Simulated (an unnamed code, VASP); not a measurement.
**HPtBr3 in VASP and in the unnamed code**

```
H Pt Br
1.0
     4.59929    0.00000    0.00000
     0.00000    4.59929    0.00000
     0.00000    0.00000    4.59929
H Pt Br
1 1 3
Cartesian
  0.0000 0.0000 0.0000
  2.2996 2.2996 2.2996
  2.2996 0.0000 0.0000
  0.0000 2.2996 0.0000
  0.0000 0.0000 2.2996
```

Change from the starting cell: species swapped into the EuHfO3 type (Pm-3m, No. 221).

Alike in both runs: task relaxation of cell and atoms; functional PBE; k mesh 8 × 8 × 8; occupations gaussian, width 0.1 eV; no spin polarisation.

|  | VASP | unnamed code |
| --- | --- | --- |
| version | VASP 6.6.1 | unnamed code |
| potentials or method | VASP PAW PBE potentials, release 64 (H, Pt, Br) | scalar-relativistic, plane waves, PAW |
| plane-wave cutoff (eV) | 600 | 420 |
| valence electrons in the cell | 32 | 40 |

The unnamed code gave:

| Property | Result |
| --- | --- |
| gap on the k mesh at the Fermi level, each at its own relaxed structure (eV) | none |
| relaxed volume (Å³/atom) | 19.32 |
| relaxed cell length with the largest relative difference (Å) | 4.589 |

Task: Which values does VASP return?

Result: gap on the k mesh at the Fermi level, each at its own relaxed structure (eV): none; relaxed volume (Å³/atom): 19.36; relaxed cell length with the largest relative difference (Å): 4.591.

A gap of «none» marks a metal or a gap that the smearing closes. The two sets of potentials don't hold the same shells in valence.

The runs have no spin-orbit coupling, so splittings on Pt are missing.

How long it took:

|  | VASP | unnamed code |
| --- | --- | --- |
| wall time | not given | 28 s |
| run on | 1 core | 1 thread |
| processor | Intel Xeon Platinum 8488C (Sapphire Rapids) | Intel Xeon Platinum 8259CL (Skylake/Cascade Lake) |
| launch command | `mpirun -np 1 vasp_std > vasp.out` | `dft run input.yaml --threads 1 --pin off --max-ram 2048MiB --backend cpu --events-out ev --progress --plain --runs-dir out` |

Each time is that of a single run on a host shared with other jobs, which can slow it. The unnamed code's time covers its whole relaxation, of 4 steps. The unnamed code was a development build.
